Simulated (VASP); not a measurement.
# SnGe2: band edges, masses and strain, part 2 of 3

Aim: the gap of SnGe2, the masses at its band edges and their response to strain. The cell is generated by rule, not measured, and may not be a known phase.

VASP 6.6.1, plane waves and PAW; the level of theory is named at each step.

So far. Step 3 (Bands on a dense mesh): At 17.2 GPa the cell is away from the equilibrium volume of this level: left free, it would expand.

The structure was built from a prototype and need not be the compound's stable phase.

### 4. Bands with spin-orbit coupling

This step: PBEsol, spin-orbit coupling; plane waves and PAW (Sn_d, Ge_d); invented cell (VASP 6.6.1).

Spin-orbit coupling can split and shift the band edges, more so for heavy elements, so the bands are solved again with spinors.

The input, INCAR:

```
SYSTEM = SnGe2
PREC = Accurate
ENCUT = 410
EDIFF = 1E-06
NELM = 100
ISMEAR = 0
SIGMA = 0.02
LREAL = .FALSE.
ALGO = Normal
GGA = PS
LNONCOLLINEAR = .TRUE.
MAGMOM = 0 0 0 0 0 0 0 0 0
NBANDS = 54
GGA_COMPAT = .FALSE.
LASPH = .TRUE.
LSORBIT = .TRUE.
LORBIT = 11
LWAVE = .FALSE.
LCHARG = .FALSE.
KPAR = 4
ISIF = 2
```

The input, POSCAR:

```
SnGe2
1.0
    0.0000000000      3.1160700000      3.1160700000
    3.1160700000      0.0000000000      3.1160700000
    3.1160700000      3.1160700000      0.0000000000
Sn Ge
1 2
Direct
    0.0000000000      0.0000000000      0.0000000000
    0.2500000000      0.2500000000      0.2500000000
    0.7500000000      0.7500000000      0.7500000000
```

The input, KPOINTS:

```
Automatic mesh
0
Gamma
8 8 8
0 0 0
```

The input, KPOINTS_OPT:

```
Line mode
16
Line-mode
Reciprocal
  0.00000000   0.00000000   0.00000000 GAMMA
  0.50000000   0.00000000   0.50000000 X

  0.50000000   0.00000000   0.50000000 X
  0.50000000   0.25000000   0.75000000 W

  0.50000000   0.25000000   0.75000000 W
  0.37500000   0.37500000   0.75000000 K

  0.37500000   0.37500000   0.75000000 K
  0.00000000   0.00000000   0.00000000 GAMMA

  0.00000000   0.00000000   0.00000000 GAMMA
  0.50000000   0.50000000   0.50000000 L

  0.50000000   0.50000000   0.50000000 L
  0.62500000   0.25000000   0.62500000 U

  0.62500000   0.25000000   0.62500000 U
  0.50000000   0.25000000   0.75000000 W

  0.50000000   0.25000000   0.75000000 W
  0.50000000   0.50000000   0.50000000 L

  0.50000000   0.50000000   0.50000000 L
  0.37500000   0.37500000   0.75000000 K

  0.62500000   0.25000000   0.62500000 U
  0.50000000   0.00000000   0.50000000 X
```

The projector-augmented-wave data sets are Sn_d and Ge_d (PBE family, release 64).

Started as:

```console
$ mpirun -np 4 vasp_ncl
```

The log of the run:

```text
[... set-up lines as in an earlier step ...]
 entering main loop
       N       E                     dE             d eps       ncg     rms          rms(c)
DAV:   1     0.439651777573E+03    0.43965E+03   -0.16907E+04  3780   0.352E+03
DAV:   2     0.844802498205E+02   -0.35517E+03   -0.34216E+03  3132   0.886E+02
DAV:   3    -0.523478885216E+01   -0.89715E+02   -0.87895E+02  3252   0.249E+02
DAV:   4    -0.124376103270E+02   -0.72028E+01   -0.71218E+01  3730   0.816E+01
DAV:   5    -0.126275705193E+02   -0.18996E+00   -0.18961E+00  3604   0.144E+01    0.401E+00
DAV:   6    -0.125510454213E+02    0.76525E-01   -0.11094E-01  4458   0.373E+00    0.214E+00
DAV:   7    -0.125144725866E+02    0.36573E-01   -0.31971E-02  3910   0.231E+00    0.992E-01
DAV:   8    -0.125130077826E+02    0.14648E-02   -0.44773E-03  3500   0.621E-01    0.116E-01
DAV:   9    -0.125126372341E+02    0.37055E-03   -0.68394E-04  3940   0.378E-01    0.380E-02
DAV:  10    -0.125126446149E+02   -0.73808E-05   -0.56915E-05  3542   0.891E-02    0.171E-02
DAV:  11    -0.125126465519E+02   -0.19369E-05   -0.62134E-06  3528   0.283E-02    0.300E-03
DAV:  12    -0.125126465303E+02    0.21556E-07   -0.13285E-06  2494   0.197E-02
   1 F= -.12512647E+02 E0= -.12512304E+02  d E =-.685943E-03  mag=    -0.0000     0.0000    -0.0000
 Start KPOINTS_OPT (optional k-point list driver)
k-point batch [1-29\160]
       N       E                     dE             ncg
DAV:   1     0.149326701958E+03   -0.23648E+05     3734
DAV:   2    -0.101593530384E+05   -0.10309E+05     3132
DAV:   3    -0.126390346123E+05   -0.24797E+04     3264
DAV:   4    -0.128304645880E+05   -0.19143E+03     3872
DAV:   5    -0.128355198669E+05   -0.50553E+01     3702
DAV:   6    -0.128357258397E+05   -0.20597E+00     4596
DAV:   7    -0.128357293131E+05   -0.34734E-02     3852
DAV:   8    -0.128357294326E+05   -0.11948E-03     4616
DAV:   9    -0.128357294340E+05   -0.14170E-05     2500
DAV:  10    -0.128357294342E+05   -0.21453E-06     2082
[...]
k-point batch [146-160\160]
       N       E                     dE             ncg
DAV:   1     0.155123953344E+05   -0.17814E+05     1890
DAV:   2     0.101611541867E+05   -0.53512E+04     1620
DAV:   3     0.887531555020E+04   -0.12858E+04     1674
DAV:   4     0.878268276087E+04   -0.92633E+02     1944
DAV:   5     0.878034837975E+04   -0.23344E+01     2048
DAV:   6     0.878025856261E+04   -0.89817E-01     2392
DAV:   7     0.878025645815E+04   -0.21045E-02     2120
DAV:   8     0.878025640575E+04   -0.52403E-04     2376
DAV:   9     0.878025640514E+04   -0.60128E-06     1370
```

Wall time 1.7 min (4 MPI ranks of Intel Xeon 6975P-C (Granite Rapids), shared host); peak memory 1.5 GiB.

Parts of OUTCAR (step 4):

```text
The static configuration has the point symmetry O_h .

 Found     29 irreducible k-points:

   k-points           NKPTS =     29   k-points in BZ     NKDIM =     29   number of bands    NBANDS=     54

   NELECT =      42.0000    total number of electrons

 E-fermi :   8.1505

 k-point     1 :       0.0000    0.0000    0.0000
  band No.  band energies     occupation
    ...
     44       7.3999      1.00000
     45       7.3999      1.00000
     46       7.3999      1.00000
     47       7.7246      1.00000
     48       7.7246      1.00000
     49      11.2222      0.00000
     50      11.2222      0.00000
     51      11.4253      0.00000
     52      11.4253      0.00000
     53      11.4253      0.00000
    ...

 k-point     2 :       0.1250    0.0000    0.0000
  band No.  band energies     occupation
    ...
     42       7.2272      1.00000
     43       7.4930      1.00000
     44       7.4930      1.00000
     45       7.7681      1.00000
     46       7.7681      1.00000
     47       9.9442      0.00000
     48       9.9442      0.00000
     49      11.0386      0.00000
     50      11.0386      0.00000
     51      11.1958      0.00000
    ...

  Total        6.3539426      6.3539426      6.3539426      0.0000000     -0.0000000      0.0000000
  in kB      168.2295414    168.2295414    168.2295414      0.0000000     -0.0000000      0.0000000
  external PRESSURE =     168.2295414 kB  Pullay stress =       0.0000000 kB

 POSITION                                       TOTAL-FORCE (eV/Angst)
 -----------------------------------------------------------------------------------
      0.00000      0.00000      0.00000        -0.000000     -0.000000      0.000000
      1.55804      1.55804      1.55804        -0.000000     -0.000000     -0.000000
      4.67410      4.67410      4.67410         0.000000      0.000000      0.000000
 -----------------------------------------------------------------------------------
    total drift:                                0.000000      0.000000      0.000000

  FREE ENERGIE OF THE ION-ELECTRON SYSTEM (eV)
  ---------------------------------------------------
  free  energy   TOTEN  =       -12.5126465303 eV

  energy  without entropy=      -12.5119605873  energy(sigma->0) =      -12.51230356

 Spin-Orbit-Coupling matrix elements
 Ion:    1  E_soc:     -0.1018394
 Ion:    2  E_soc:     -0.0181109
 Ion:    3  E_soc:     -0.0181109

 total charge
# of ion       s       p       d       tot
------------------------------------------
    1        1.187   1.266  10.106  12.559
    2        1.268   1.039  10.032  12.339
    3        1.268   1.039  10.032  12.339
--------------------------------------------------
tot          3.722   3.344  30.170  37.237

 magnetization (x)
# of ion       s       p       d       tot
------------------------------------------
    1        0.000   0.000   0.000   0.000
    2       -0.000   0.000  -0.000   0.000
    3       -0.000  -0.000   0.000  -0.000
--------------------------------------------------
tot         -0.000   0.000  -0.000   0.000

 magnetization (y)
# of ion       s       p       d       tot
------------------------------------------
    1       -0.000  -0.000   0.000  -0.000
    2        0.000  -0.000  -0.000  -0.000
    3       -0.000   0.000   0.000  -0.000
--------------------------------------------------
tot         -0.000  -0.000  -0.000  -0.000

 magnetization (z)
# of ion       s       p       d       tot
------------------------------------------
    1        0.000  -0.000  -0.000  -0.000
    2       -0.000   0.000  -0.000   0.000
    3       -0.000   0.000   0.000   0.000
--------------------------------------------------
tot         -0.000   0.000  -0.000   0.000

[... 7 parts as in an earlier step ...]

[... 5 further parts left out ...]
```

LASPH is switched on together with spin-orbit coupling, so the change from the scalar run holds both.

Numbers from this step:

- SCF cycles: 12
- bands: 54
- irreducible k-points: 29
- free energy (TOTEN): -12.51 eV
- energy at zero smearing: -12.51 eV
- Fermi energy: 8.150 eV
- pressure: 16.82 GPa

The spin moment in the PAW sphere vanishes on all atoms.

On-site spin-orbit energy by atom:

| atom | on-site spin-orbit energy (eV) |
| --- | --- |
| Sn1 | -0.102 |
| Ge2 | -0.018 |
| Ge3 | -0.018 |

Electronic bands along the path, in eV, zero at the Fermi level; # counts the bands kept:

| point | #9 | #10 | #11 | #12 | #13 | #14 | #15 | #16 |
| --- | --- | --- | --- | --- | --- | --- | --- | --- |
| Γ | -1.32 | -1.32 | -0.75 | -0.75 | -0.75 | -0.75 | -0.43 | -0.43 |
| 0.47 of the way | 0.15 | 0.15 | 1.14 | 1.14 | 1.68 | 1.68 | 1.92 | 1.92 |
| X | -1.19 | -1.19 | 4.04 | 4.04 | 4.29 | 4.29 | 5.48 | 5.48 |
| 0.47 of the way | -0.35 | -0.35 | 1.97 | 1.97 | 4.30 | 4.30 | 5.12 | 5.12 |
| W | -1.16 | -1.16 | 1.47 | 1.47 | 2.64 | 2.64 | 4.67 | 4.67 |
| 0.53 of the way | 0.39 | 0.39 | 0.99 | 0.99 | 3.57 | 3.57 | 3.72 | 3.72 |
| K | 0.79 | 0.79 | 1.65 | 1.65 | 2.33 | 2.33 | 4.82 | 4.82 |
| 0.53 of the way | -1.78 | -1.78 | -0.77 | -0.77 | 1.99 | 1.99 | 2.28 | 2.28 |
| Γ | -1.32 | -1.32 | -0.75 | -0.75 | -0.75 | -0.75 | -0.43 | -0.43 |
| 0.47 of the way | -0.67 | -0.67 | -0.46 | -0.46 | -0.28 | -0.28 | 2.78 | 2.78 |
| L | -0.85 | -0.85 | -0.76 | -0.76 | -0.69 | -0.69 | 5.24 | 5.24 |
| 0.47 of the way | -0.67 | -0.67 | 0.38 | 0.38 | 1.98 | 1.98 | 3.18 | 3.18 |
| U | 0.79 | 0.79 | 1.65 | 1.65 | 2.33 | 2.33 | 4.82 | 4.82 |
| 0.53 of the way | 0.19 | 0.19 | 1.04 | 1.04 | 3.50 | 3.50 | 3.80 | 3.80 |
| W | -1.16 | -1.16 | 1.47 | 1.47 | 2.64 | 2.64 | 4.67 | 4.67 |
| 0.53 of the way | -1.61 | -1.61 | 1.28 | 1.28 | 2.30 | 2.30 | 3.02 | 3.02 |
| L | -0.85 | -0.85 | -0.76 | -0.76 | -0.69 | -0.69 | 5.24 | 5.24 |
| 0.53 of the way | -0.36 | -0.36 | 0.65 | 0.65 | 2.42 | 2.42 | 2.86 | 2.86 |
| K | 0.79 | 0.79 | 1.65 | 1.65 | 2.33 | 2.33 | 4.82 | 4.82 |
| jump to U | 0.79 | 0.79 | 1.65 | 1.65 | 2.33 | 2.33 | 4.82 | 4.82 |
| 0.47 of the way | -0.59 | -0.59 | 3.01 | 3.01 | 3.46 | 3.46 | 5.31 | 5.31 |
| X | -1.19 | -1.19 | 4.04 | 4.04 | 4.29 | 4.29 | 5.48 | 5.48 |

Of the projections kept (Sn, Ge), the largest for each band there; the rest of the weight can lie on other orbitals:

```csv
point,#9,#10,#11,#12,#13,#14,#15,#16
Γ,Sn 0.70,Sn 0.70,Sn 0.69,Sn 0.69,Sn 0.69,Sn 0.69,Sn 0.70,Sn 0.70
X,Sn 0.53,Sn 0.53,Ge 0.87,Ge 0.87,Ge 0.87,Ge 0.87,Ge 1.00,Ge 1.00
W,Ge 0.74,Ge 0.74,Ge 0.56,Ge 0.56,Sn 0.71,Sn 0.71,Ge 0.85,Ge 0.85
K,Ge 0.53,Ge 0.53,Ge 0.71,Ge 0.71,Ge 0.87,Ge 0.87,Ge 0.66,Ge 0.66
Γ,Sn 0.70,Sn 0.70,Sn 0.69,Sn 0.69,Sn 0.69,Sn 0.69,Sn 0.70,Sn 0.70
L,Ge 0.84,Ge 0.84,Ge 0.84,Ge 0.84,Ge 0.92,Ge 0.92,Ge 0.74,Ge 0.74
```

### 5. Orbitals for bands with HSE06, ENCUT 410

This step: PBE; plane waves and PAW (Sn_d, Ge_d); invented cell (VASP 6.6.1).

The hybrid starts from PBE orbitals, which saves many expensive cycles.

The input, INCAR:

```
SYSTEM = SnGe2
PREC = Accurate
ENCUT = 410
EDIFF = 1E-05
NELM = 100
ISMEAR = 0
SIGMA = 0.02
LREAL = .FALSE.
ALGO = Normal
GGA = PE
NBANDS = 27
LORBIT = 11
LWAVE = .TRUE.
LCHARG = .FALSE.
KPAR = 4
```

POSCAR is that of step 4.

The input, KPOINTS:

```
Automatic mesh
0
Gamma
4 4 4
0 0 0
```

Started as:

```console
$ mpirun -np 4 vasp_std
```

The log of the run:

```text
[banner, memory and clock lines left out]
running    4 mpi-ranks, on    1 nodes
 distrk:  each k-point on    1 cores,    4 groups
 distr:  one band on    1 cores,    1 groups

 POSCAR found type information on POSCAR SnGe
 POSCAR found :  2 types and       3 ions
 LDA part: xc-table for (Slater+PW92), standard interpolation
 POSCAR, INCAR and KPOINTS ok, starting setup
 FFT: planning ... GRIDC
 FFT: planning ... GRID_SOFT
 FFT: planning ... GRID
 WAVECAR not read
 entering main loop
       N       E                     dE             d eps       ncg     rms          rms(c)
DAV:   1     0.304218835471E+03    0.30422E+03   -0.18791E+04   499   0.346E+03
DAV:   2     0.341936296917E+02   -0.27003E+03   -0.26661E+03   432   0.581E+02
DAV:   3    -0.907171834738E+01   -0.43265E+02   -0.42301E+02   501   0.175E+02
DAV:   4    -0.108383707651E+02   -0.17667E+01   -0.17604E+01   493   0.402E+01
DAV:   5    -0.108797865344E+02   -0.41416E-01   -0.41409E-01   584   0.614E+00    0.377E+00
DAV:   6    -0.108244877643E+02    0.55299E-01   -0.35616E-02   532   0.263E+00    0.218E+00
DAV:   7    -0.107949067082E+02    0.29581E-01   -0.32046E-02   520   0.231E+00    0.147E-01
DAV:   8    -0.107947329390E+02    0.17377E-03   -0.57168E-03   486   0.110E+00    0.448E-02
DAV:   9    -0.107948234518E+02   -0.90513E-04   -0.26590E-04   477   0.172E-01    0.232E-02
DAV:  10    -0.107948387548E+02   -0.15303E-04   -0.35884E-05   379   0.452E-02    0.528E-03
DAV:  11    -0.107948396843E+02   -0.92955E-06   -0.66135E-06   307   0.416E-02
   1 F= -.10794840E+02 E0= -.10794311E+02  d E =-.105786E-02
 writing wavefunctions
```

Run time: 2.8 s. Hardware: 4 MPI ranks; peak memory 0.61 GiB.

From OUTCAR (step 5):

```text
   k-points           NKPTS =      8   k-points in BZ     NKDIM =      8   number of bands    NBANDS=     27

   NELECT =      42.0000    total number of electrons

 E-fermi :   8.3419

 k-point     1 :       0.0000    0.0000    0.0000
  band No.  band energies     occupation
    ...
     20       6.6418      2.00000
     21       7.3914      2.00000
     22       7.3914      2.00000
     23       7.3914      2.00000
     24       7.9357      2.00000
     25      11.5472      0.00000
     26      11.5472      0.00000
     27      11.5472      0.00000

  Total        8.1793343      8.1793343      8.1793343     -0.0000000      0.0000000      0.0000000
  in kB      216.5593440    216.5593440    216.5593440     -0.0000000      0.0000000      0.0000000
  external PRESSURE =     216.5593440 kB  Pullay stress =       0.0000000 kB

 POSITION                                       TOTAL-FORCE (eV/Angst)
 -----------------------------------------------------------------------------------
      0.00000      0.00000      0.00000        -0.000000     -0.000000      0.000000
      1.55804      1.55804      1.55804         0.000000      0.000000      0.000000
      4.67410      4.67410      4.67410        -0.000000     -0.000000     -0.000000
 -----------------------------------------------------------------------------------
    total drift:                                0.000000     -0.000000      0.000000

  FREE ENERGIE OF THE ION-ELECTRON SYSTEM (eV)
  ---------------------------------------------------
  free  energy   TOTEN  =       -10.7948396843 eV

  energy  without entropy=      -10.7937818288  energy(sigma->0) =      -10.79431076

[... 6 parts as in an earlier step ...]

[... 10 further parts left out ...]
```

The k-mesh is coarse for a metal.

This step gave:

| Property | Result |
| --- | --- |
| SCF cycles | 11 |
| bands | 27 |
| irreducible k-points | 8 |
| free energy (TOTEN) | -10.79 eV |
| energy at zero smearing | -10.79 eV |
| Fermi energy | 8.342 eV |
| pressure | 21.66 GPa |

The run ends at a pressure of 21.66 GPa.

(Continued in part 3 of 3.)

[Lines on the potential files, build, host, timing and source positions are cut from VASP's logs without a mark.]

[Logs are printed without paths, hosts, clocks, repeated set-up lines and the standing remarks that a program may print on its own settings, such as how far it seeks lower states.]

[Hosts, paths, dates, database ids (printed as entryN), source tags and the programs' standing remarks are cut or masked in the printed files.]

[In band tables of VASP the shares of atoms and orbitals are scaled to a sum of 1 inside the atoms' spheres.]
